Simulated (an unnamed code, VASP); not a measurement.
# Cross-check of Mo8C (C/Mo(110)) between VASP and the unnamed code, part 3 of 3

Aim: how closely do two programs agree when they are given the same cell, functional and k mesh? Of the first pair: The structure shown is the start of the unnamed-code relaxation below; VASP solves that cell, so the two are compared at the walk's first step.

VASP 6.6.1 and the unnamed code.

So far. Step 4 (Comparison): The forces differ by 8.9 meV/Å r.m.s., which is 0.9 % of the r.m.s. force of 0.963 eV/Å (both taken over all components). Where the cell holds vacuum, a pressure given here is an average over it and none of the material. Step 5 (unnamed code: relaxation, PBE): This is the run of step 2 again, met here at its other cell.

## 6. VASP: single point, PBE, relaxed atoms in a fixed cell, pair 2

Level of this step: PBE; plane waves and PAW (Mo_sv, C) (VASP).

The same cell, functional, mesh and smearing now go to VASP, with its own data sets.

INCAR

```
SYSTEM = Mo8C
PREC = Accurate
ENCUT = 520
EDIFF = 1E-06
NELM = 120
ISMEAR = -1
SIGMA = 0.1
LREAL = .FALSE.
ALGO = Normal
GGA = PE
NBANDS = 143
LASPH = .TRUE.
LORBIT = 11
LWAVE = .FALSE.
LCHARG = .FALSE.
ISIF = 2
LDIPOL = .TRUE.
IDIPOL = 3
DIPOL = 0.5 0.5 0.487
LVHAR = .TRUE.
GGA_COMPAT = .FALSE.
NELMDL = -8
KPAR = 4
```

POSCAR

```
Mo8C
1.0
    4.4547727214     -3.1500000000      0.0000000000
    4.4547727214      3.1500000000      0.0000000000
    0.0000000000      0.0000000000     26.4447173520
Mo C
16 2
Direct
    0.0000000000      0.0000000000      0.3403326222
    0.2500000000      0.2500000000      0.4245606490
    0.0003860180      0.9997529571      0.5082078596
    0.2538525845      0.2477083627      0.5945558270
    0.0000000000      0.5000000000      0.3403326222
    0.2500000000      0.7500000000      0.4245606490
    0.0002565786      0.4997497458      0.5098486165
    0.2478167278      0.7516548184      0.5945496124
    0.5000000000      0.0000000000      0.3403326222
    0.7500000000      0.2500000000      0.4245606490
    0.5003860180      0.9997529571      0.5082078596
    0.7538525845      0.2477083627      0.5945558270
    0.5000000000      0.5000000000      0.3403326222
    0.7500000000      0.7500000000      0.4245606490
    0.5002565786      0.4997497458      0.5098486165
    0.7478167278      0.7516548184      0.5945496124
    0.5012625672      0.5002125172      0.6373289161
    0.0012625672      0.5002125172      0.6373289161
```

KPOINTS

```
Automatic mesh
0
Gamma
6 6 1
0 0 0
```

PAW data sets: Mo_sv and C (PBE family, release 64).

The run is started by

```console
$ mpirun -np 4 vasp_std
```

The log of the run:

```text
[banner, memory and clock lines left out]
running    4 mpi-ranks, on    1 nodes
[...]
[... a notice as in an earlier step ...]

 LDA part: xc-table for (Slater+PW92), standard interpolation
 POSCAR, INCAR and KPOINTS ok, starting setup
[...]
entering main loop
       N       E                     dE             d eps       ncg     rms          rms(c)
DAV:   1     0.255550112670E+04    0.25555E+04   -0.14606E+05  7168   0.148E+03
DAV:   2    -0.914676311420E+02   -0.26470E+04   -0.25734E+04  6530   0.449E+02
DAV:   3    -0.195194785976E+03   -0.10373E+03   -0.99668E+02  7656   0.774E+01
DAV:   4    -0.199114357729E+03   -0.39196E+01   -0.38312E+01  7376   0.115E+01
[...]
DAV:  40    -0.182368542721E+03   -0.43557E-05   -0.17600E-07  3920   0.794E-04    0.111E-03
DAV:  41    -0.182368545596E+03   -0.28752E-05   -0.15225E-07  3824   0.818E-04    0.590E-04
DAV:  42    -0.182368546245E+03   -0.64898E-06   -0.32564E-08  3304   0.331E-04
   1 F= -.18236855E+03 E0= -.18217800E+03  d E =-.381095E+00
```

Hardware: 4 MPI ranks of Intel Xeon 6975P-C (Granite Rapids), shared host.

OUTCAR, selected parts (step 6):

```text
  Total       -6.9906405     -3.7688349     -4.7571802     -1.2580999      0.0650772     -0.0592692
  in kB      -15.0911564     -8.1360323    -10.2696385     -2.7159431      0.1404864     -0.1279483
  external PRESSURE =     -11.1656091 kB  Pullay stress =       0.0000000 kB

 POSITION                                       TOTAL-FORCE (eV/Angst)
 -----------------------------------------------------------------------------------
      0.00000      0.00000      9.00000        -0.000077      0.000090      0.637328
      2.22739      0.00000     11.22739         0.150629     -0.110561     -0.600692
      4.45539      3.14801     13.43941        -0.000248      0.001179      0.011101
      2.23434     -0.01935     15.72286        -0.004176     -0.018189      0.002927
      2.22739      1.57500      9.00000         0.000191     -0.000689      0.513187
      4.45477      1.57500     11.22739        -0.148479      0.103744     -0.598157
      2.22741      1.57340     13.48280         0.005330     -0.001302     -0.003566
      4.45242      1.58709     15.72270         0.004001      0.027861      0.004200
      2.22739     -1.57500      9.00000        -0.000077      0.000090      0.637328
      4.45477     -1.57500     11.22739         0.150629     -0.110561     -0.600692
      6.68278      1.57301     13.43941        -0.000248      0.001179      0.011101
      4.46173     -1.59435     15.72286        -0.004176     -0.018189      0.002927
      4.45477      0.00000      9.00000         0.000191     -0.000689      0.513187
      6.68216      0.00000     11.22739        -0.148479      0.103744     -0.598157
[...]
-----------------------------------------------------------------------------------
    total drift:                               -0.000171     -0.000200      0.001284

  FREE ENERGIE OF THE ION-ELECTRON SYSTEM (eV)
  ---------------------------------------------------
  free  energy   TOTEN  =      -182.3685462450 eV

  energy  without entropy=     -181.9874513782  energy(sigma->0) =     -182.17799881

[... 2 parts as in an earlier step ...]

[... 1 further part left out ...]
[key lines of the parts left out:]
E-fermi :   1.0487
```

## 7. Differences

Both answers:

| quantity | unnamed code | VASP | difference |
| --- | --- | --- | --- |
| work function, lower of the two faces (eV) | 4.61 | 4.61 | 0.00 |
| work function, higher of the two faces (eV) | 5.82 | 5.82 | 0.00 |

Forces on 10 of the 18 atoms, those with the largest forces and the largest differences (eV/Å; atoms numbered as in POSCAR):

| atom | unnamed code x, y, z | VASP x, y, z |
| --- | --- | --- |
| Mo1 | 0.000, 0.000, 0.659 | 0.000, 0.000, 0.637 |
| Mo2 | 0.150, -0.111, -0.598 | 0.151, -0.111, -0.601 |
| Mo6 | -0.148, 0.104, -0.595 | -0.148, 0.104, -0.598 |
| Mo8 | -0.002, 0.006, -0.001 | 0.004, 0.028, 0.004 |
| Mo9 | 0.000, 0.000, 0.659 | 0.000, 0.000, 0.637 |
| Mo10 | 0.150, -0.111, -0.598 | 0.151, -0.111, -0.601 |
| Mo13 | 0.000, -0.001, 0.535 | 0.000, -0.001, 0.513 |
| Mo14 | -0.148, 0.104, -0.595 | -0.148, 0.104, -0.598 |
| C17 | -0.007, -0.002, 0.002 | -0.007, -0.002, 0.034 |
| C18 | -0.007, -0.002, 0.002 | -0.007, -0.002, 0.034 |

The forces differ by 11 meV/Å r.m.s., which is 4.5 % of the r.m.s. force of 0.232 eV/Å (both taken over all components). Where the cell holds vacuum, a pressure given here is an average over it and none of the material.

## 8. Results

```
r.m.s. force difference (single point, PBE, start cell, pair 1)                    : 0.92 % of the r.m.s. force
r.m.s. force difference (single point, PBE, relaxed atoms in a fixed cell, pair 2) : 4.5 % of the r.m.s. force
```

What this shows: The r.m.s. force difference is 4.5 % of the r.m.s. force (single point, PBE, relaxed atoms in a fixed cell, pair 2), beyond the 3 % picked in this series as the mark of a large difference. How closely two codes agree says nothing of how well the functional describes the real material.

[Lines on the potential files, build, host, timing and source positions are cut from VASP's logs without a mark.]

[Logs are printed without paths, hosts, clocks, repeated set-up lines and the standing remarks that a program may print on its own settings, such as how far it seeks lower states.]

[Hosts, paths, dates, database ids (printed as entryN), source tags and the programs' standing remarks are cut or masked in the printed files.]

[VASP runs that did not converge can be left out without a line of their own.]
